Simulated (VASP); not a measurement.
# YScSb2 (alpha-NaFeO2 type (invented)) (R-3m) in VASP: notebook

The runs below take YScSb2 (alpha-NaFeO2 type (invented)) through single point, relaxation of cell and atoms, with PBE.

Everything below comes from runs of VASP 6.6.1. Logs are shortened: lines on timing, memory, paths and dates and some standing lists are left out, and cuts for length are marked.

## 1. The cell of the first run

Symmetry: R-3m, No. 166, trigonal system. Conventional cell: a = 4.298 Å, b = 4.298 Å, c = 20.802 Å, α = 90.00°, β = 90.00°, γ = 120.00°. Within 3.9 Å of Sc (site symmetry -3m) lie 6 Sb at 2.97 Å. Within 4.3 Å of Y (site symmetry -3m) lie 6 Sb at 3.09 Å and 6 Sc at 4.26 Å and 6 Y at 4.30 Å. Within 3.9 Å of Sb (site symmetry 3m) lie 3 Sc at 2.97 Å and 3 Y at 3.09 Å.

## 2. Single point, PBE

File INCAR:

```
SYSTEM = YScSb2
ALGO     = Normal         ! electronic algorithm
EDIFF    = 1E-6           ! SCF threshold, eV
ENCUT    = 520            ! plane-wave cutoff, eV
GGA      = PE             ! functional
ISIF     = 2              ! what is computed and relaxed
ISMEAR   = 0              ! smearing method
LASPH    = .TRUE.         ! aspherical terms in the spheres
LCHARG   = .FALSE.        ! write CHGCAR
LREAL    = .FALSE.        ! projectors in reciprocal space
LWAVE    = .FALSE.        ! write WAVECAR
NBANDS   = 24             ! bands
NELM     = 100            ! most SCF steps
PREC     = Accurate       ! precision mode
SIGMA    = 0.1            ! smearing width, eV
```

File KPOINTS:

```
k-points
0
G
  6 6 6
  0 0 0
```

File POSCAR:

```
YScSb2
1.0
    2.1489278133      1.2406838859      6.9340542962
   -2.1489278133      1.2406838859      6.9340542962
    0.0000000000     -2.4813682685      6.9340542073
Sc Y Sb
1 1 2
Direct
    1.0000000000      0.0000000000      0.0000000000
    0.5000000000      0.5000000000      0.5000000000
    0.2551927301      0.2551927301      0.2551927301
    0.7448072699      0.7448072699      0.7448072699
```

Potentials or basis: VASP PAW PBE potentials, release 64 (Sc_sv, Y_sv, Sb).

Started as:

```console
$ cat potpaw_PBE.64/Sc_sv/POTCAR potpaw_PBE.64/Y_sv/POTCAR potpaw_PBE.64/Sb/POTCAR > POTCAR
$ mpirun -np 1 vasp_std > vasp.out
```

OUTCAR:

```text
SYSTEM = YScSb2
   EDIFF = 1E-6
   ENCUT = 520
   GGA = PE
   ISIF = 2
   ISMEAR = 0
   LASPH = .TRUE.
   LREAL = .FALSE.
   NELM = 100
   PREC = Accurate

 ion  position               nearest neighbor table
   1  0.000  0.000  0.000-   4 2.97   3 2.97   4 2.97   4 2.97   3 2.97   3 2.97
   2  0.500  0.500  0.500-   3 3.09   4 3.09   3 3.09   3 3.09   4 3.09   4 3.09
   3  0.255  0.255  0.255-   1 2.97   1 2.97   1 2.97   2 3.09   2 3.09   2 3.09
   4  0.745  0.745  0.745-   1 2.97   1 2.97   1 2.97   2 3.09   2 3.09   2 3.09

  LATTYP: Found a trigonal (rhomboedric) cell.
 ALAT       =     7.3646653851
 COS(alpha) =     0.8297184437

  Lattice vectors:

 A1 = (   2.1489278133,   1.2406838859,   6.9340542962)
 A2 = (  -2.1489278133,   1.2406838859,   6.9340542962)
 A3 = (   0.0000000000,  -2.4813682685,   6.9340542073)

Analysis of symmetry for initial positions (statically):
=====================================================================
 Subroutine PRICEL returns:
 Original cell was already a primitive cell.

 Routine SETGRP: Setting up the symmetry group for a
 trigonal (rhombohedral) supercell.

 Subroutine GETGRP returns: Found 12 space group operations
 (whereof 12 operations were pure point group operations)
 out of a pool of 12 trial point group operations.

The static configuration has the point symmetry D_3d.

Analysis of symmetry for dynamics (positions and initial velocities):
=====================================================================
 Subroutine PRICEL returns:
 Original cell was already a primitive cell.

 Routine SETGRP: Setting up the symmetry group for a
 trigonal (rhombohedral) supercell.

 Subroutine GETGRP returns: Found 12 space group operations
 (whereof 12 operations were pure point group operations)
 out of a pool of 12 trial point group operations.

The dynamic configuration has the point symmetry D_3d.

 Subroutine INISYM returns: Found 12 space group operations
 (whereof 12 operations are pure point group operations),
 and found     1 'primitive' translations

----------------------------------------------------------------------------------------

                                     Primitive cell

  volume of cell :     110.9230

  direct lattice vectors                    reciprocal lattice vectors
     2.148927813  1.240683886  6.934054296     0.232674172  0.134334495  0.048071928
    -2.148927813  1.240683886  6.934054296    -0.232674172  0.134334495  0.048071928
     0.000000000 -2.481368268  6.934054207     0.000000000 -0.268668993  0.048071918

  length of vectors
     7.364665385  7.364665385  7.364665385     0.272935775  0.272935775  0.272935775

  position of ions in fractional coordinates (direct lattice)
     0.000000000  0.000000000  0.000000000
     0.500000000  0.500000000  0.500000000
     0.255192730  0.255192730  0.255192730
     0.744807270  0.744807270  0.744807270

  ion indices of the primitive-cell ions
   primitive index   ion index
                 1           1
                 2           2
                 3           3
                 4           4

----------------------------------------------------------------------------------------

 KPOINTS: k-points

Automatic generation of k-mesh.
 Grid dimensions read from file:
 generate k-points for:    6    6    6

 Generating k-lattice:

  Cartesian coordinates                     Fractional coordinates (reciprocal lattice)
     0.038779029  0.022389082  0.008011988     0.166666667 -0.000000000 -0.000000000
    -0.038779029  0.022389082  0.008011988    -0.000000000  0.166666667 -0.000000000
     0.000000000 -0.044778166  0.008011986     0.000000000  0.000000000  0.166666667

  Length of vectors
     0.045489296  0.045489296  0.045489296

  Shift w.r.t. Gamma in fractional coordinates (k-lattice)
     0.000000000  0.000000000  0.000000000

 Subroutine IBZKPT returns following result:
 ===========================================

 Found     32 irreducible k-points:

 Following reciprocal coordinates:
            Coordinates               Weight
  0.000000  0.000000  0.000000      1.000000
  0.166667 -0.000000  0.000000      6.000000
  0.333333  0.000000  0.000000      6.000000
  0.500000  0.000000  0.000000      3.000000
  0.166667  0.166667  0.000000      6.000000
  0.333333  0.166667 -0.000000     12.000000
[... 16 lines left out ...]
  0.500000  0.500000  0.166667      6.000000
 -0.333333  0.500000  0.166667     12.000000
 [... further k-points ...]
   k-points           NKPTS =     32   k-points in BZ     NKDIM =     32   number of bands    NBANDS=     24
   number of dos      NEDOS =    301   number of ions     NIONS =      4
   total plane-waves  NPLWV = 175616
   dimension x,y,z NGX =    56 NGY =   56 NGZ =   56
   dimension x,y,z NGXF=   112 NGYF=  112 NGZF=  112
   ions per type =               1   1   2
   NGX,Y,Z   is equivalent  to a cutoff of  12.64, 12.64, 12.64 a.u.
   NGXF,Y,Z  is equivalent  to a cutoff of  25.28, 25.28, 25.28 a.u.
 SYSTEM =  YScSb2
   PREC   = accura    normal or accurate (medium, high low for compatibility)
   ISTART =      0    job   : 0-new  1-cont  2-samecut
   ICHARG =      2    charge: 1-file 2-atom 10-const
   ISPIN  =      1    spin polarized calculation?
   LNONCOLLINEAR =      F non collinear calculations
   LSORBIT =      F    spin-orbit coupling
   LASPH  =      T    aspherical Exc in radial PAW
   ENCUT  =  520.0 eV  38.22 Ry    6.18 a.u.  13.69 13.69 13.69*2*pi/ulx,y,z
   NELM   =    100;   NELMIN=  2; NELMDL= -5     # of ELM steps
   EDIFF  = 0.1E-05   stopping-criterion for ELM
   LREAL  =      F    real-space projection
   EDIFFG = 0.1E-04   stopping-criterion for IOM
   NSW    =      0    number of steps for IOM
   IBRION =     -1    ionic relax: 0-MD 1-quasi-New 2-CG
   NFREE  =      0    steps in history (QN), initial steepest desc. (CG)
   ISIF   =      2    stress and relaxation
   ISYM   =      2    0-nonsym 1-usesym 2-fastsym
   POTIM  = 0.5000    time-step for ionic-motion
   TEBEG  =    0.0;   TEEND  =   0.0 temperature during run
   PSTRESS=    0.0 pullay stress
   NELECT =      32.0000    total number of electrons
   NUPDOWN=      -1.0000    fix difference up-down
   EMIN   =  10.00;   EMAX   =-10.00  energy-range for DOS
   EFERMI =   0.00;   METHOD = LEGACY
   ISMEAR =     0;   SIGMA  =   0.10  broadening in eV -4-tet -1-fermi 0-gaus
   EFERMI_NEDOS =   21; number of points for ismear=-14 and -15
   IALGO  =     38    algorithm
   IMIX   =      4    mixing-type and parameters
     AMIX     =   0.40;   BMIX     =  1.00
     AMIX_MAG =   1.60;   BMIX_MAG =  1.00
  volume/ion in A,a.u.               =      27.73       187.14
  Fermi-wavevector in a.u.,A,eV,Ry     =   1.081727  2.044168 15.920629  1.170133
  Thomas-Fermi vector in A             =   2.217751
   LORBIT       =      0    0 simple, 1 ext, 2 COOP (PROOUT), +10 PAW based schemes
   GGA     = PE    functional components
   LHFCALC =     F    Hartree Fock is set to
   AEXX    =    0.0000 exact exchange contribution
   IVDW    =     0    specifies the selected vdW correction
   LEPSILON=     F    determine dielectric tensor
   LRPA    =     F    only Hartree local field effects (RPA)
 non-spin polarized calculation
 Gauss-broadening in eV      SIGMA  =   0.10
  energy-cutoff  :      520.00
  volume of cell :      110.92
 maximum number of plane-waves:      3006
   NGX = 27   NGY = 27   NGZ = 27

 number of electron      32.0000000 magnetization

 Free energy of the ion-electron system (eV)
  ---------------------------------------------------
  ext. energy  EPLUGINS =         0.00000000
  ---------------------------------------------------
  free energy    TOTEN  =       -25.14976640 eV

  energy without entropy =      -25.14739454  energy(sigma->0) =      -25.14858047

 E-fermi :   5.4111     XC(G=0):  -9.7818

 val. band max:        5.3091654373   @ k =   0.3333   0.1667   0.1667
 cond. band min:       5.4859167935   @ k =  -0.3333  -0.3333   0.1667
 fundamental gap:      0.1767513562
 Fermi energy:         5.4110978012

 k-point     1 :       0.0000    0.0000    0.0000
  band No.  band energies     occupation
      1     -44.5179      2.00000
      2     -37.4410      2.00000
      3     -23.1395      2.00000
      4     -23.1351      2.00000
      5     -23.1351      2.00000
      6     -17.4706      2.00000
[... 16 lines left out ...]
     23       7.9158      0.00000
     24       8.1066      0.00000

 k-point     2 :       0.1667   -0.0000    0.0000
  band No.  band energies     occupation
      1     -44.5176      2.00000
      2     -37.4400      2.00000
      3     -23.1406      2.00000
      4     -23.1383      2.00000
      5     -23.1363      2.00000
      6     -17.4653      2.00000
[... 16 lines left out ...]
     23       8.1683      0.00000
     24       8.3723      0.00000

 k-point     3 :       0.3333    0.0000    0.0000
  band No.  band energies     occupation
      1     -44.5171      2.00000
      2     -37.4378      2.00000
      3     -23.1514      2.00000
      4     -23.1387      2.00000
      5     -23.1359      2.00000
      6     -17.4630      2.00000
[... 16 lines left out ...]
     23       8.7401      0.00000
     24       8.9183      0.00000

 k-point     4 :       0.5000    0.0000    0.0000
  band No.  band energies     occupation
      1     -44.5168      2.00000
      2     -37.4367      2.00000
      3     -23.1568      2.00000
      4     -23.1399      2.00000
      5     -23.1346      2.00000
      6     -17.4841      2.00000
[... 16 lines left out ...]
     23       8.6912      0.00000
     24       8.8838      0.00000

 k-point     5 :       0.1667    0.1667    0.0000
  band No.  band energies     occupation
      1     -44.5176      2.00000
      2     -37.4400      2.00000
      3     -23.1406      2.00000
      4     -23.1383      2.00000
      5     -23.1363      2.00000
      6     -17.4653      2.00000
[... 16 lines left out ...]
     23       8.4922      0.00000
     24       8.5908      0.00000

 k-point     6 :       0.3333    0.1667   -0.0000
  band No.  band energies     occupation
      1     -44.5172      2.00000
      2     -37.4383      2.00000
      3     -23.1476      2.00000
      4     -23.1393      2.00000
      5     -23.1364      2.00000
      6     -17.4574      2.00000
[... 16 lines left out ...]
     23       8.2452      0.00000
     24       8.8013      0.00000
[... 379 lines left out ...]
 k-point    21 :      -0.3333    0.3333    0.1667
  band No.  band energies     occupation
      1     -44.5168      2.00000
      2     -37.4367      2.00000
      3     -23.1539      2.00000
      4     -23.1428      2.00000
      5     -23.1347      2.00000
      6     -17.4723      2.00000
[... 16 lines left out ...]
     23       8.7891      0.00000
     24       8.8597      0.00000

 k-point    22 :      -0.1667    0.3333    0.1667
  band No.  band energies     occupation
      1     -44.5168      2.00000
      2     -37.4367      2.00000
      3     -23.1539      2.00000
      4     -23.1428      2.00000
      5     -23.1347      2.00000
      6     -17.4723      2.00000
[... 16 lines left out ...]
     23       8.4438      0.00000
     24       8.8575      0.00000

 k-point    23 :       0.5000    0.5000    0.1667
  band No.  band energies     occupation
      1     -44.5171      2.00000
      2     -37.4378      2.00000
      3     -23.1514      2.00000
      4     -23.1388      2.00000
      5     -23.1359      2.00000
      6     -17.4629      2.00000
[... 16 lines left out ...]
     23       8.6080      0.00000
     24       9.0467      0.00000

 k-point    24 :      -0.3333    0.5000    0.1667
  band No.  band energies     occupation
      1     -44.5168      2.00000
      2     -37.4367      2.00000
      3     -23.1539      2.00000
      4     -23.1428      2.00000
      5     -23.1347      2.00000
      6     -17.4723      2.00000
[... 16 lines left out ...]
     23       8.7273      0.00000
     24       8.8341      0.00000

 [... further k-points ...]
[... 5 lines left out ...]
  --------------------------------------------------------------------------------------
  -------------------------------------------------------------------------------------
  Total       -0.1660573     -0.1660573      0.0122181      0.0000000     -0.0000000      0.0000000
  in kB       -2.3985407     -2.3985407      0.1764795      0.0000000     -0.0000001      0.0000000
  external PRESSURE =      -1.5402006 kB  Pullay stress =       0.0000000 kB

 VOLUME and BASIS-vectors are now :
 -----------------------------------------------------------------------------
  energy-cutoff  :      520.00
  volume of cell :      110.92
      direct lattice vectors                 reciprocal lattice vectors
     2.148927813  1.240683886  6.934054296     0.232674172  0.134334495  0.048071928
    -2.148927813  1.240683886  6.934054296    -0.232674172  0.134334495  0.048071928
     0.000000000 -2.481368268  6.934054207     0.000000000 -0.268668993  0.048071918

 POSITION                                       TOTAL-FORCE (eV/Angst)
 -----------------------------------------------------------------------------------
      0.00000      0.00000      0.00000        -0.000000      0.000000      0.000000
      0.00000     -0.00000     10.40108         0.000000      0.000000     -0.000000
      0.00000     -0.00000      5.30856        -0.000000      0.000000     -0.018468
      0.00000     -0.00000     15.49360        -0.000000     -0.000000      0.018468
 -----------------------------------------------------------------------------------
    total drift:                                0.000000      0.000000      0.000000

  FREE ENERGIE OF THE ION-ELECTRON SYSTEM (eV)
  ---------------------------------------------------
  free  energy   TOTEN  =       -25.1497664026 eV

  energy  without entropy=      -25.1473945379  energy(sigma->0) =      -25.14858047
```

Run time: 2.5 min. Hardware: 1 thread of Intel Xeon 6975P-C (Granite Rapids), shared host; peak memory 0.48 GiB.

What came out:

- Free energy: -25.1498 eV
- Pressure: -0.2 GPa
- Largest force: 0.018 eV/Å
- Band gap on the k mesh: zero (bands 16 and 17 overlap by 1.33 eV)

Forces in eV/Å, atoms in the order of the input:
```
Sc   0.000  0.000  0.000
Y    0.000  0.000  0.000
Sb   0.000  0.000 -0.018
Sb   0.000  0.000  0.018
```

Caveat: spin-orbit coupling is left out, which moves the levels of the heavy elements.

(Continued in part 2 of 2.)

The gap in the log of VASP goes by the Fermi energy; the results here count the filled bands.